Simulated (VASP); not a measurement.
Calculation: LDA (Ceperley-Alder, Perdew-Zunger), VASP's LDA PAW potentials (set 64) (plane waves; VASP).

A VASP calculation is set up with these files.

KPOINTS:
```
Automatic mesh
0
Gamma
6 6 1
0 0 0
```

POSCAR:
```
W2C
16.5413520
  0.1889613376   0.0000000000   0.0000000000
 -0.0944806688   0.1636453296   0.0000000000
  0.0000000000   0.0000000000   1.0000000000
C W
1 2
Cart
  0.0000000000   0.0000000000   0.5000000000
 -0.0000000945   0.1090969409   0.5768180000
  0.0944807633   0.0545483887   0.4231820000
```

INCAR:
```
SYSTEM = W2C
ALGO = Normal   ! blocked Davidson
EDIFF = 1E-6
LMAXMIX = 6   ! l cut-off of mixed one-centre charges
ISMEAR = 0   ! Gaussian
ENCUT = 320
LASPH = .TRUE.
NELM = 100   ! most electronic steps
LREAL = .FALSE.   ! projection in real space or not
ISIF = 2   ! forces and stress, cell fixed
LWAVE = .FALSE.
PREC = Accurate
SIGMA = 0.136   ! width (eV)
LCHARG = .FALSE.
```

POTCAR, in this order: C W_sv (LDA.64 set). Program: vasp_std.

At this cut-off the stress carries a Pulay error, which pulls relaxed volumes low. The cell holds a wide vacuum, so values per volume refer to the whole cell. Gaps are read on the run's mesh, which can miss a band edge. Unless said otherwise, spin-orbit coupling is left out, though it shifts the bands of the heavy elements here.

Q: Predict the energy per atom (σ→0), band gap (on the k-mesh).

A: 
* **energy per atom (σ→0)**: -11.310 eV/atom
* **band gap (on the k-mesh)**: none (metal, semimetal or under 0.01 eV)

### OSZICAR
```
...
DAV:  14    -0.339411836686E+02   -0.60350E-04   -0.42693E-05   244   0.298E-02    0.475E-03
DAV:  15    -0.339412033856E+02   -0.19717E-04   -0.59994E-06   280   0.120E-02    0.236E-03
DAV:  16    -0.339412481866E+02   -0.44801E-04   -0.37107E-06   216   0.726E-03    0.269E-03
DAV:  17    -0.339412800090E+02   -0.31822E-04   -0.45652E-06   232   0.884E-03    0.347E-03
DAV:  18    -0.339412887883E+02   -0.87793E-05   -0.16572E-06   216   0.619E-03    0.572E-04
DAV:  19    -0.339412921153E+02   -0.33270E-05   -0.26021E-07   184   0.267E-03    0.252E-04
DAV:  20    -0.339412926341E+02   -0.51883E-06   -0.33457E-08   164   0.104E-03
   1 F= -.33941293E+02 E0= -.33929758E+02  d E =-.230692E-01
```

The cell is a hypothetical W2C sheet with vacuum, built from a generated structure. Neither its lattice nor its atoms were relaxed, and it is under large in-plane stress, so the energy isn't that of the sheet at equilibrium.
